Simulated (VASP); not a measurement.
Computed with LDA (Ceperley-Alder, Perdew-Zunger), VASP's LDA PAW potentials (set 64) (plane waves; VASP). For the first row: Numerical set-up: 520 eV cut-off, 10×10×6 Γ-centred mesh, first-order Methfessel-Paxton smearing of 0.10 eV, potentials In_d N.

```
system          energy (eV/atom)
--------------  ----------------
InN (wurtzite)           -6.1843
In atom                  -0.1256
N atom                   -2.8870
```

Atoms are spin-polarised in a large box without symmetry, with the spin fixed by Hund's rule, and may not be in the lowest state of each functional; no zero-point energy is added.

What is the cohesive energy per atom of InN?

The references average (2×(-0.1256) + 2×(-2.8870))/4 = -1.5063 eV, so the cohesive energy is -1.5063 − (-6.1843) = 4.678 eV/atom.
